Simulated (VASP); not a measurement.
# K3Sr (Pm-3m) in VASP: single point with r2SCAN

Aim: the single point of K3Sr with r2SCAN.

Program: VASP 6.6.1. These are calculated values, not measurements. Logs are shortened: lines on timing, memory, paths and dates and some standing lists are left out, and cuts for length are marked.

## (1) The cell of the first run

Symmetry: Pm-3m, No. 221, cubic system. Conventional cell: a = 6.562 Å, b = 6.562 Å, c = 6.562 Å, α = 90.00°, β = 90.00°, γ = 90.00°.

## (2) Single point, r2SCAN

Input file POSCAR:

```
K3Sr
1.0
    6.5622464567      0.0000000000      0.0000000000
    0.0000000000      6.5622464567      0.0000000000
    0.0000000000      0.0000000000      6.5622464567
K Sr
3 1
Direct
    0.0000000000      0.5000000000      0.5000000000
    0.5000000000      0.0000000000      0.5000000000
    0.5000000000      0.5000000000      0.0000000000
    0.0000000000      0.0000000000      0.0000000000
```

Input file INCAR.step1:

```
PREC = Accurate ; ENCUT = 520
ISMEAR = 0 ; SIGMA = 0.1
LREAL = F ; LASPH = T
NELM = 80 ; NBANDS = 26
GGA = PE ; ALGO = Normal
EDIFF = 1E-4 ; LWAVE = T
LCHARG = F
```

Input file INCAR.step2:

```
PREC = Accurate ; ENCUT = 520
EDIFF = 1E-7 ; ISMEAR = 0
SIGMA = 0.1 ; LREAL = F
LASPH = T ; NELM = 80
ALGO = Normal ; ISIF = 2
LWAVE = F ; LCHARG = F
METAGGA = R2SCAN ; LMIXTAU = T
NBANDS = 26 ; ISTART = 1
```

Input file KPOINTS:

```
regular mesh
0
Gamma
  8 8 8
```

Potentials or basis: VASP PAW PBE potentials, release 64 (K_sv, Sr_sv).

On the command line:

```
> cat potpaw_PBE.64/K_sv/POTCAR potpaw_PBE.64/Sr_sv/POTCAR > POTCAR
> cp INCAR.step1 INCAR
> mpirun -np 1 vasp_std > vasp.out
> cp INCAR.step2 INCAR
> mpirun -np 1 vasp_std > vasp.out
```

OUTCAR:

```text
PREC = Accurate
   ENCUT = 520
   EDIFF = 1E-7
   ISMEAR = 0
   LREAL = F
   LASPH = T
   NELM = 80
   ISIF = 2
   METAGGA = R2SCAN
   ISTART = 1

 ion  position               nearest neighbor table
   1  0.000  0.500  0.500-
   2  0.500  0.000  0.500-
   3  0.500  0.500  0.000-
   4  0.000  0.000  0.000-

  LATTYP: Found a simple cubic cell.
 ALAT       =     6.5622464567

  Lattice vectors:

 A1 = (   6.5622464567,   0.0000000000,   0.0000000000)
 A2 = (   0.0000000000,   6.5622464567,   0.0000000000)
 A3 = (   0.0000000000,   0.0000000000,   6.5622464567)

Analysis of symmetry for initial positions (statically):
=====================================================================
 Subroutine PRICEL returns:
 Original cell was already a primitive cell.

 Routine SETGRP: Setting up the symmetry group for a
 simple cubic supercell.

 Subroutine GETGRP returns: Found 48 space group operations
 (whereof 48 operations were pure point group operations)
 out of a pool of 48 trial point group operations.

The static configuration has the point symmetry O_h .

Analysis of symmetry for dynamics (positions and initial velocities):
=====================================================================
 Subroutine PRICEL returns:
 Original cell was already a primitive cell.

 Routine SETGRP: Setting up the symmetry group for a
 simple cubic supercell.

 Subroutine GETGRP returns: Found 48 space group operations
 (whereof 48 operations were pure point group operations)
 out of a pool of 48 trial point group operations.

The dynamic configuration has the point symmetry O_h .

 Subroutine INISYM returns: Found 48 space group operations
 (whereof 48 operations are pure point group operations),
 and found     1 'primitive' translations

----------------------------------------------------------------------------------------

                                     Primitive cell

  volume of cell :     282.5905

  direct lattice vectors                    reciprocal lattice vectors
     6.562246457  0.000000000  0.000000000     0.152386840  0.000000000  0.000000000
     0.000000000  6.562246457  0.000000000     0.000000000  0.152386840  0.000000000
     0.000000000  0.000000000  6.562246457     0.000000000  0.000000000  0.152386840

  length of vectors
     6.562246457  6.562246457  6.562246457     0.152386840  0.152386840  0.152386840

  position of ions in fractional coordinates (direct lattice)
     0.000000000  0.500000000  0.500000000
     0.500000000  0.000000000  0.500000000
     0.500000000  0.500000000  0.000000000
     0.000000000  0.000000000  0.000000000

  ion indices of the primitive-cell ions
   primitive index   ion index
                 1           1
                 2           2
                 3           3
                 4           4

----------------------------------------------------------------------------------------

 KPOINTS: regular mesh

Automatic generation of k-mesh.
 Grid dimensions read from file:
 generate k-points for:    8    8    8

 Generating k-lattice:

  Cartesian coordinates                     Fractional coordinates (reciprocal lattice)
     0.019048355  0.000000000  0.000000000     0.125000000  0.000000000  0.000000000
     0.000000000  0.019048355  0.000000000     0.000000000  0.125000000  0.000000000
     0.000000000  0.000000000  0.019048355     0.000000000  0.000000000  0.125000000

  Length of vectors
     0.019048355  0.019048355  0.019048355

  Shift w.r.t. Gamma in fractional coordinates (k-lattice)
     0.000000000  0.000000000  0.000000000

 Subroutine IBZKPT returns following result:
 ===========================================

 Found     35 irreducible k-points:

 Following reciprocal coordinates:
            Coordinates               Weight
  0.000000  0.000000  0.000000      1.000000
  0.125000  0.000000  0.000000      6.000000
  0.250000  0.000000  0.000000      6.000000
  0.375000  0.000000  0.000000      6.000000
  0.500000  0.000000  0.000000      3.000000
  0.125000  0.125000  0.000000     12.000000
[... 16 lines left out ...]
  0.375000  0.375000  0.125000     24.000000
  0.500000  0.375000  0.125000     24.000000
 [... further k-points ...]
   k-points           NKPTS =     35   k-points in BZ     NKDIM =     35   number of bands    NBANDS=     26
   number of dos      NEDOS =    301   number of ions     NIONS =      4
   total plane-waves  NPLWV = 125000
   dimension x,y,z NGX =    50 NGY =   50 NGZ =   50
   dimension x,y,z NGXF=   100 NGYF=  100 NGZF=  100
   ions per type =               3   1
   NGX,Y,Z   is equivalent  to a cutoff of  12.67, 12.67, 12.67 a.u.
   NGXF,Y,Z  is equivalent  to a cutoff of  25.33, 25.33, 25.33 a.u.
 SYSTEM =  unknown system
   PREC   = accura    normal or accurate (medium, high low for compatibility)
   ISTART =      1    job   : 0-new  1-cont  2-samecut
   ICHARG =      0    charge: 1-file 2-atom 10-const
   ISPIN  =      1    spin polarized calculation?
   LNONCOLLINEAR =      F non collinear calculations
   LSORBIT =      F    spin-orbit coupling
   LASPH  =      T    aspherical Exc in radial PAW
   ENCUT  =  520.0 eV  38.22 Ry    6.18 a.u.  12.20 12.20 12.20*2*pi/ulx,y,z
   NELM   =     80;   NELMIN=  2; NELMDL=  0     # of ELM steps
   EDIFF  = 0.1E-06   stopping-criterion for ELM
   LREAL  =      F    real-space projection
   EDIFFG = 0.1E-05   stopping-criterion for IOM
   NSW    =      0    number of steps for IOM
   IBRION =     -1    ionic relax: 0-MD 1-quasi-New 2-CG
   NFREE  =      0    steps in history (QN), initial steepest desc. (CG)
   ISIF   =      2    stress and relaxation
   ISYM   =      2    0-nonsym 1-usesym 2-fastsym
   POTIM  = 0.5000    time-step for ionic-motion
   TEBEG  =    0.0;   TEEND  =   0.0 temperature during run
   PSTRESS=    0.0 pullay stress
   NELECT =      37.0000    total number of electrons
   NUPDOWN=      -1.0000    fix difference up-down
   EMIN   =  10.00;   EMAX   =-10.00  energy-range for DOS
   EFERMI =   0.00;   METHOD = LEGACY
   ISMEAR =     0;   SIGMA  =   0.10  broadening in eV -4-tet -1-fermi 0-gaus
   EFERMI_NEDOS =   21; number of points for ismear=-14 and -15
   IALGO  =     38    algorithm
   IMIX   =      4    mixing-type and parameters
     AMIX     =   0.40;   BMIX     =  1.00
     AMIX_MAG =   1.60;   BMIX_MAG =  1.00
  volume/ion in A,a.u.               =      70.65       476.75
  Fermi-wavevector in a.u.,A,eV,Ry     =   0.831297  1.570924  9.402370  0.691055
  Thomas-Fermi vector in A             =   1.944160
   LORBIT       =      0    0 simple, 1 ext, 2 COOP (PROOUT), +10 PAW based schemes
   METAGGA = R2SCAN    functional components
   LHFCALC =     F    Hartree Fock is set to
   AEXX    =    0.0000 exact exchange contribution
   IVDW    =     0    specifies the selected vdW correction
   LEPSILON=     F    determine dielectric tensor
   LRPA    =     F    only Hartree local field effects (RPA)
 non-spin polarized calculation
 Gauss-broadening in eV      SIGMA  =   0.10
  energy-cutoff  :      520.00
  volume of cell :      282.59
 maximum number of plane-waves:      7664
 NGX is ok and might be reduce to    50
   NGX = 25   NGY = 25   NGZ = 25

 number of electron      36.9999992 magnetization

 Free energy of the ion-electron system (eV)
  ---------------------------------------------------
  ext. energy  EPLUGINS =         0.00000000
  ---------------------------------------------------
  free energy    TOTEN  =       -32.68832129 eV

  energy without entropy =      -32.66995277  energy(sigma->0) =      -32.67913703

 E-fermi :   0.2066     XC(G=0):  -6.2897

 val. band max:        0.1837836868   @ k =   0.3750   0.2500   0.0000
 cond. band min:       0.2322434221   @ k =   0.3750   0.2500   0.1250
 fundamental gap:      0.0484597353
 Fermi energy:         0.2066313254

 k-point     1 :       0.0000    0.0000    0.0000
  band No.  band energies     occupation
      1     -38.9784      2.00000
      2     -33.1862      2.00000
      3     -33.1814      2.00000
      4     -33.1814      2.00000
      5     -20.2835      2.00000
      6     -20.2835      2.00000
[... 18 lines left out ...]
     25       1.7407      0.00000
     26       1.7407      0.00000

 k-point     2 :       0.1250    0.0000    0.0000
  band No.  band energies     occupation
      1     -38.9784      2.00000
      2     -33.1860      2.00000
      3     -33.1815      2.00000
      4     -33.1814      2.00000
      5     -20.2835      2.00000
      6     -20.2834      2.00000
[... 18 lines left out ...]
     25       1.7681      0.00000
     26       1.7698      0.00000

 k-point     3 :       0.2500    0.0000    0.0000
  band No.  band energies     occupation
      1     -38.9784      2.00000
      2     -33.1855      2.00000
      3     -33.1820      2.00000
      4     -33.1814      2.00000
      5     -20.2837      2.00000
      6     -20.2834      2.00000
[... 18 lines left out ...]
     25       1.8402      0.00000
     26       2.1973      0.00000

 k-point     4 :       0.3750    0.0000    0.0000
  band No.  band energies     occupation
      1     -38.9784      2.00000
      2     -33.1849      2.00000
      3     -33.1826      2.00000
      4     -33.1814      2.00000
      5     -20.2838      2.00000
      6     -20.2834      2.00000
[... 18 lines left out ...]
     25       1.9239      0.00000
     26       2.3371      0.00000
[... 496 lines left out ...]
      1     -38.9784      2.00000
      2     -33.1840      2.00000
      3     -33.1830      2.00000
      4     -33.1819      2.00000
      5     -20.2839      2.00000
      6     -20.2836      2.00000
[... 18 lines left out ...]
     25       2.1125      0.00000
     26       2.4564      0.00000

 k-point    23 :       0.3750    0.3750    0.1250
  band No.  band energies     occupation
      1     -38.9784      2.00000
      2     -33.1839      2.00000
      3     -33.1827      2.00000
      4     -33.1823      2.00000
      5     -20.2839      2.00000
      6     -20.2838      2.00000
[... 18 lines left out ...]
     25       2.2131      0.00000
     26       2.4579      0.00000

 k-point    24 :       0.5000    0.3750    0.1250
  band No.  band energies     occupation
      1     -38.9784      2.00000
      2     -33.1835      2.00000
      3     -33.1830      2.00000
      4     -33.1824      2.00000
      5     -20.2839      2.00000
      6     -20.2838      2.00000
[... 18 lines left out ...]
     25       2.2248      0.00000
     26       2.5382      0.00000

 [... further k-points ...]

------------------------ aborting loop because EDIFF is reached ----------------------------------------

  FORCE on cell =-STRESS in cart. coord.  units (eV):
  Direction    XX          YY          ZZ          XY          YZ          ZX
  --------------------------------------------------------------------------------------
  -------------------------------------------------------------------------------------
  Total       -0.0199301     -0.0199301     -0.0199301      0.0000000      0.0000000      0.0000000
  in kB       -0.1129961     -0.1129961     -0.1129961      0.0000000      0.0000000      0.0000000
  external PRESSURE =      -0.1129961 kB  Pullay stress =       0.0000000 kB

 VOLUME and BASIS-vectors are now :
 -----------------------------------------------------------------------------
  energy-cutoff  :      520.00
  volume of cell :      282.59
      direct lattice vectors                 reciprocal lattice vectors
     6.562246457  0.000000000  0.000000000     0.152386840  0.000000000  0.000000000
     0.000000000  6.562246457  0.000000000     0.000000000  0.152386840  0.000000000
     0.000000000  0.000000000  6.562246457     0.000000000  0.000000000  0.152386840

 POSITION                                       TOTAL-FORCE (eV/Angst)
 -----------------------------------------------------------------------------------
      0.00000      3.28112      3.28112         0.000000      0.000000      0.000000
      3.28112      0.00000      3.28112         0.000000      0.000000      0.000000
      3.28112      3.28112      0.00000         0.000000      0.000000      0.000000
      0.00000      0.00000      0.00000         0.000000      0.000000      0.000000
 -----------------------------------------------------------------------------------
    total drift:                                0.000000      0.000000      0.000000

  FREE ENERGIE OF THE ION-ELECTRON SYSTEM (eV)
  ---------------------------------------------------
  free  energy   TOTEN  =       -32.6883212871 eV

  energy  without entropy=      -32.6699527740  energy(sigma->0) =      -32.67913703
```

Wall time 24 min (1 thread of Intel Xeon 8481C, shared host); peak memory 0.53 GiB.

Results:

| Item | Value |
| --- | --- |
| Free energy | -32.6883 eV |
| Pressure | 0.0 GPa |
| Band gap on the k mesh | zero (an odd number of electrons rules out a gap without spin polarisation) |

Caveat: the PAW data sets were made with another functional, which shifts forces and pressure a little.

The gap in the log of VASP goes by the Fermi energy; the results here count the filled bands.